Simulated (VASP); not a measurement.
A convergence study with VASP on Sn (diamond): one setting is varied, all else stays as given below, so the limit is that of these other settings. Each run relaxes cell and ions from the cell shown. The basis is that of the starting cell, so low cut-offs carry a Pulay error.

```
CELL_PARAMETERS angstrom
      0.00000     3.24450     3.24450
      3.24450     0.00000     3.24450
      3.24450     3.24450     0.00000
ATOMIC_POSITIONS crystal
  Sn 0.00000 0.00000 0.00000
  Sn 0.25000 0.25000 0.25000
```

Calculation: PBE GGA, VASP's PBE PAW potentials (set 64) (plane waves; VASP). The tightest run used: 700 eV cut-off, 6×6×6 Γ-centred mesh, Gaussian smearing of 0.050 eV, potentials Sn_d.

Problem. The settings run are ENCUT = 200; ENCUT = 250; ENCUT = 300; ENCUT = 350; ENCUT = 400; ENCUT = 450; ENCUT = 500; ENCUT = 550; ENCUT = 600; ENCUT = 650; ENCUT = 700. From which on does the relaxed volume stay within 0.1 Å³/atom of the tightest run?

Solution. From ENCUT = 450 on: it is off by 0.005 there and by no more than 0.1 in any finer run, while ENCUT = 400 is off by 0.144.
```tsv
setting	relaxed volume (Å³/atom)	E (eV/atom)	plane waves	difference judged (Å³/atom)
ENCUT = 200	31.414	-3.7822	447	5.446
ENCUT = 250	36.221	-3.8244	624	0.640
ENCUT = 300	36.653	-3.8258	821	0.208
ENCUT = 350	36.467	-3.8228	1032	0.394
ENCUT = 400	36.717	-3.8283	1258	0.144
ENCUT = 450	36.856	-3.8303	1492	0.005
ENCUT = 500	36.838	-3.8295	1759	0.023
ENCUT = 550	36.817	-3.8292	2012	0.044
ENCUT = 600	36.833	-3.8297	2301	0.027
ENCUT = 650	36.856	-3.8301	2637	0.005
ENCUT = 700	36.861	-3.8301	2894	0.000
```

The compound is Sn in the diamond structure, grey tin, stable below 13 °C.
